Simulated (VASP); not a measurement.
MgO (rock salt):

```yaml
crystal:
  lattice:
    - [0.00000, 2.10500, 2.10500]
    - [2.10500, 0.00000, 2.10500]
    - [2.10500, 2.10500, 0.00000]
  atoms:
    - { symbol: Mg, position: [0.00000, 0.00000, 0.00000] }
    - { symbol: O, position: [0.50000, 0.50000, 0.50000] }
```

The lowest empty band near Γ, direction [100], from mBJ (TB09) with spin-orbit coupling in VASP (PAW); its two spin partners are averaged. The gap over the points computed is 6.77 eV, and the next band on that side lies 11.11 eV away at the edge.

Run with 520 eV cut-off, 12×12×12 Γ-centred mesh, Gaussian smearing of 0.050 eV, potentials Mg O.

| distance from the edge in k (1/Å) | distance in energy (meV) |
|---|---|
| 0.025 | 5.7 |
| 0.035 | 11.2 |
| 0.050 | 22.8 |
| 0.070 | 44.5 |

Q: Fit E(1 + αE) = ħ²k²/2m* (ħ²/2m0 = 3.810 eV Å²) and predict the row at 0.095 1/Å.

A: The rows don't resolve α, so a parabola serves: the electron mass is m* = 0.419 m0, and so 82.1 meV. The run gave 81.5 meV, -0.6 meV from the fit.

Left out are points under 3 meV from the edge, since the levels carry 0.1 meV, and points farther than half the way to the next band.

The compound is MgO in the rock salt structure. The cell was not relaxed at this level.
